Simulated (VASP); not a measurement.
All values below come from PBE GGA, VASP's PBE PAW potentials (set 64) (plane waves; VASP 6.6.1).

VASP ran on this input.

### POSCAR
```
TlBr
1.0
  3.9900000000   0.0000000000   0.0000000000
  0.0000000000   3.9900000000   0.0000000000
  0.0000000000   0.0000000000   3.9900000000
Tl Br
1 1
direct
  0.0000000000   0.0000000000   0.0000000000
  0.5000000000   0.5000000000   0.5000000000
```

File KPOINTS:
```
Automatic mesh
0
Gamma
6 6 6
0 0 0
```

INCAR:
```
# general
SYSTEM   =  TlBr
PREC     =  Accurate
ENCUT    =  480
LREAL    =  F
LASPH    =  T

# electronic loop
EDIFF    =  1E-6
NELM     =  100
ALGO     =  Normal   # blocked Davidson
LMAXMIX  =  4

# smearing
ISMEAR   =  0
SIGMA    =  0.05   # width (eV)

# functional
GGA      =  PE   # PBE

# ions
IBRION   =  2   # conjugate gradients
NSW      =  60   # most ionic steps
ISIF     =  3   # ions, shape and volume
EDIFFG   =  -0.01   # ionic stop

# output
LWAVE    =  F
LCHARG   =  F
```

POTCAR, in this order: Tl_d Br (PBE.64 set). Program: vasp_std.

The run wrote:

OSZICAR:
```
       N       E                     dE             d eps       ncg     rms          rms(c)
DAV:   1     0.948807706947E+02    0.94881E+02   -0.95666E+03   592   0.116E+03
DAV:   2    -0.193373982294E+01   -0.96815E+02   -0.93975E+02   710   0.245E+02
DAV:   3    -0.578579893610E+01   -0.38521E+01   -0.38449E+01   602   0.433E+01
DAV:   4    -0.580734074297E+01   -0.21542E-01   -0.21540E-01   662   0.398E+00
DAV:   5    -0.580754685915E+01   -0.20612E-03   -0.20612E-03   632   0.373E-01    0.277E+00
DAV:   6    -0.556060181451E+01    0.24695E+00   -0.43014E-01   628   0.364E+00    0.163E+00
DAV:   7    -0.553498780361E+01    0.25614E-01   -0.14025E-01   578   0.183E+00    0.869E-01
DAV:   8    -0.553573321421E+01   -0.74541E-03   -0.16935E-02   608   0.964E-01    0.136E-01
DAV:   9    -0.553554478477E+01    0.18843E-03   -0.12998E-03   658   0.217E-01    0.731E-02
DAV:  10    -0.553567908250E+01   -0.13430E-03   -0.31979E-04   572   0.104E-01    0.195E-02
DAV:  11    -0.553567665063E+01    0.24319E-05   -0.40909E-05   620   0.477E-02    0.570E-03
DAV:  12    -0.553567721567E+01   -0.56504E-06   -0.35478E-06   608   0.117E-02
   1 F= -.55356772E+01 E0= -.55356772E+01  d E =-.553568E+01
       N       E                     dE             d eps       ncg     rms          rms(c)
DAV:   1    -0.570011622807E+01   -0.16444E+00   -0.30559E+00   560   0.147E+01    0.232E+00
DAV:   2    -0.556522025270E+01    0.13490E+00   -0.25968E-01   560   0.396E+00    0.742E-01
DAV:   3    -0.554421688811E+01    0.21003E-01   -0.75299E-02   560   0.218E+00    0.568E-01
DAV:   4    -0.554369461988E+01    0.52227E-03   -0.16058E-03   566   0.303E-01    0.698E-02
DAV:   5    -0.554363970306E+01    0.54917E-04   -0.50143E-04   596   0.173E-01    0.233E-02
DAV:   6    -0.554363242856E+01    0.72745E-05   -0.28306E-05   566   0.445E-02    0.882E-03
DAV:   7    -0.554363241187E+01    0.16692E-07   -0.13079E-06   388   0.969E-03
   2 F= -.55436324E+01 E0= -.55436324E+01  d E =-.795520E-02
       N       E                     dE             d eps       ncg     rms          rms(c)
DAV:   1    -0.558413803585E+01   -0.40506E-01   -0.76488E-01   560   0.732E+00    0.115E+00
DAV:   2    -0.555013862113E+01    0.33999E-01   -0.66832E-02   560   0.200E+00    0.368E-01
DAV:   3    -0.554495859267E+01    0.51800E-02   -0.18866E-02   560   0.109E+00    0.274E-01
DAV:   4    -0.554482159076E+01    0.13700E-03   -0.42624E-04   566   0.153E-01    0.286E-02
DAV:   5    -0.554480843547E+01    0.13155E-04   -0.12244E-04   584   0.842E-02    0.122E-02
DAV:   6    -0.554480709609E+01    0.13394E-05   -0.68989E-06   572   0.216E-02    0.487E-03
DAV:   7    -0.554480709996E+01   -0.38694E-08   -0.36844E-07   280   0.485E-03
   3 F= -.55448071E+01 E0= -.55448071E+01  d E =-.912988E-02
```

File OUTCAR:
```
------------------------ aborting loop because EDIFF is reached ----------------------------------------
  FORCE on cell =-STRESS in cart. coord.  units (eV):
  Direction    XX          YY          ZZ          XY          YZ          ZX
  --------------------------------------------------------------------------------------
  Total        0.0141378      0.0141378      0.0141378     -0.0000000      0.0000000     -0.0000000
  in kB        0.3413165      0.3413165      0.3413165     -0.0000000      0.0000000     -0.0000000
  external PRESSURE =       0.3413165 kB  Pullay stress =       0.0000000 kB
  volume of cell :       66.36
      direct lattice vectors                 reciprocal lattice vectors
     4.048665164  0.000000000 -0.000000000     0.246994987  0.000000000 -0.000000000
    -0.000000000  4.048665164 -0.000000000    -0.000000000  0.246994987  0.000000000
     0.000000000 -0.000000000  4.048665164     0.000000000  0.000000000  0.246994987
  FREE ENERGIE OF THE ION-ELECTRON SYSTEM (eV)
  ---------------------------------------------------
  free  energy   TOTEN  =        -5.5448071000 eV

  energy  without entropy=       -5.5448071000  energy(sigma->0) =       -5.54480710

 reached required accuracy - stopping structural energy minimisation
```
(Selected blocks of OUTCAR.)

### CONTCAR
```
TlBr
   1.00000000000000
     4.0486651636834230    0.0000000000000000   -0.0000000000000000
    -0.0000000000000000    4.0486651636834221   -0.0000000000000000
     0.0000000000000000   -0.0000000000000000    4.0486651636834221
  Tl              Br
     1     1
Direct
     0.0000000000000000    0.0000000000000000    0.0000000000000000
     0.5000000000000000    0.5000000000000000    0.5000000000000000
```

Energy and stress use the plane-wave basis of the starting cell.

The compound is TlBr in the CsCl type structure. This run relaxes it. Symmetry was kept, so distortions that lower it aren't found.
